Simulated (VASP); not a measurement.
Here is the system:

```yaml
crystal:
  lattice:
    - [0.00000, 1.91844, 1.91844]
    - [1.91844, 0.00000, 1.91844]
    - [1.91844, 1.91844, 0.00000]
  atoms:
    - { symbol: Pd, position: [0.00000, 0.00000, 0.00000] }
```

The numbers are results of LDA (Ceperley-Alder, Perdew-Zunger), VASP's LDA PAW potentials (set 64) (plane waves; VASP), not measurements. Settings: 480 eV cut-off, 20×20×20 Γ-centred mesh, first-order Methfessel-Paxton smearing of 0.10 eV, potentials Pd.

Each row applies one change to this cell, which was relaxed at other settings and keeps the small stress of the first row; at a fixed cut-off the stress holds a Pulay part, so it need not integrate to ΔE exactly. Stress is in GPa, positive when the cell is compressed.

```json
[
 {"change": "none", "ΔE (meV/atom)": "0.0", "σxx": "0.55", "σyy": "0.55", "σzz": "0.55", "largest shear component, with its sign (GPa)": "0.00", "largest force (eV/Å)": "0.000"},
 {"change": "biaxial strain of +0.5 % in the xy plane", "ΔE (meV/atom)": "0.6", "σxx": "-1.79", "σyy": "-1.79", "σzz": "-1.47", "largest shear component, with its sign (GPa)": "0.00", "largest force (eV/Å)": "0.000"},
 {"change": "biaxial strain of -0.5 % in the xy plane", "ΔE (meV/atom)": "1.6", "σxx": "3.05", "σyy": "3.05", "σzz": "2.66", "largest shear component, with its sign (GPa)": "0.00", "largest force (eV/Å)": "0.000"},
 {"change": "biaxial strain of +1.0 % in the xy plane", "ΔE (meV/atom)": "3.1", "σxx": "-3.99", "σyy": "-3.99", "σzz": "-3.38", "largest shear component, with its sign (GPa)": "0.00", "largest force (eV/Å)": "0.000"},
 {"change": "biaxial strain of -1.0 % in the xy plane", "ΔE (meV/atom)": "5.4", "σxx": "5.73", "σyy": "5.73", "σzz": "4.88", "largest shear component, with its sign (GPa)": "0.00", "largest force (eV/Å)": "0.000"},
 {"change": "biaxial strain of +1.5 % in the xy plane", "ΔE (meV/atom)": "7.6", "σxx": "-6.05", "σyy": "-6.05", "σzz": "-5.19", "largest shear component, with its sign (GPa)": "0.00", "largest force (eV/Å)": "0.000"},
 {"change": "biaxial strain of -1.5 % in the xy plane", "ΔE (meV/atom)": "11.6", "σxx": "8.58", "σyy": "8.58", "σzz": "7.21", "largest shear component, with its sign (GPa)": "0.00", "largest force (eV/Å)": "0.000"},
 {"change": "biaxial strain of +2.0 % in the xy plane", "ΔE (meV/atom)": "14.0", "σxx": "-7.97", "σyy": "-7.97", "σzz": "-6.92", "largest shear component, with its sign (GPa)": "0.00", "largest force (eV/Å)": "0.000"},
 {"change": "biaxial strain of -2.0 % in the xy plane", "ΔE (meV/atom)": "20.4", "σxx": "11.61", "σyy": "11.61", "σzz": "9.67", "largest shear component, with its sign (GPa)": "0.00", "largest force (eV/Å)": "0.000"},
 {"change": "biaxial strain of +2.5 % in the xy plane", "ΔE (meV/atom)": "22.0", "σxx": "-9.75", "σyy": "-9.75", "σzz": "-8.57", "largest shear component, with its sign (GPa)": "0.00", "largest force (eV/Å)": "0.000"},
 {"change": "biaxial strain of -2.5 % in the xy plane", "ΔE (meV/atom)": "31.8", "σxx": "14.84", "σyy": "14.84", "σzz": "12.26", "largest shear component, with its sign (GPa)": "0.00", "largest force (eV/Å)": "0.000"},
 {"change": "biaxial strain of +3.0 % in the xy plane", "ΔE (meV/atom)": "31.6", "σxx": "-11.41", "σyy": "-11.41", "σzz": "-10.14", "largest shear component, with its sign (GPa)": "0.00", "largest force (eV/Å)": "0.000"},
 {"change": "biaxial strain of -3.0 % in the xy plane", "ΔE (meV/atom)": "46.0", "σxx": "18.26", "σyy": "18.26", "σzz": "14.99", "largest shear component, with its sign (GPa)": "0.00", "largest force (eV/Å)": "0.000"}
]
```

Failed runs are left out, and for metals the shear rows, which the mesh's noise covers.

The compound is Pd in the fcc structure.
